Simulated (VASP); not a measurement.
Here is the system:

```
Pd
1.0
    0.00000     1.95574     1.95574
    1.95574     0.00000     1.95574
    1.95574     1.95574     0.00000
Pd
1
Direct
  0.00000   0.00000   0.00000
```

Level of theory: r2SCAN meta-GGA, VASP's PBE PAW potentials (set 64) (plane waves; VASP). Run with 480 eV cut-off, 14×14×14 Γ-centred mesh, first-order Methfessel-Paxton smearing of 0.10 eV, potentials Pd.

Each relaxation starts from this cell, which is not at zero pressure: at this level it is already under 0.46 GPa, so the volume changes below are smaller than those from zero pressure. The runs are without spin polarisation; other phases were not tried.

**Question.** The cell is relaxed at 2 GPa. What happens?

**Answer.** The volume per atom goes from 14.96 to 14.84 Å³ (-0.8 %), and the cell becomes a = 3.9008 Å, b = 3.9008 Å, c = 3.9008 Å, α = 90.00°, β = 90.00°, γ = 90.00°, space group Fm-3m.

**Question.** The cell is relaxed at 5 GPa. What happens?

**Answer.** The volume per atom goes from 14.96 to 14.63 Å³ (-2.2 %), and the cell becomes a = b = c = 3.882 Å, α = β = γ = 90.00°, space group Fm-3m.

Failed runs are left out, and for metals the shear rows, which the mesh's noise covers.

The compound is Pd in the fcc structure.
